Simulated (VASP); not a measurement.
Band gaps of La2O3 (a-type) from VASP (PAW), without and with spin-orbit coupling. Semilocal levels are at their own relaxed cell, hybrids and mBJ at PBE's; 0.00 means no gap at that level.

The cell of the PBE run:

La2O3 is modelled in the trigonal space group P-3m1 (No. 164), Pearson symbol hP5. Lattice parameters: a = 3.938 Å, b = 3.938 Å, c = 6.184 Å, α = 90.00°, β = 90.00°, γ = 120.00°. La on 2d has 4 O at 2.368–2.464 Å and 3 O at 2.740 Å. O1 on 1a sees 6 La at 2.740 Å (octahedral). O2 on 2d has 4 La at 2.368–2.464 Å (tetrahedral). (Neighbours: up to the widest gap in distance over summed covalent radii, below 1.35, at either atom; cation-cation and far metal-metal contacts left out.)

| level | gap without SOC (eV) | gap with SOC (eV) |
|---|---|---|
| PBE | 3.86 | ? |

Problem. Fill in the missing entry.

Solution. 
- PBE, gap with SOC (eV): 3.83

Only levels that ran to the end are used. Left out are those held back, those with too coarse a band path, GW runs whose mesh misses a band edge, hybrids' fits of cells that aren't cubic and levels without matching references; a question may draw on a part of the rest.

The compound is La2O3 in the a-type structure. It was relaxed first. Symmetry was kept, so distortions that lower it aren't found.
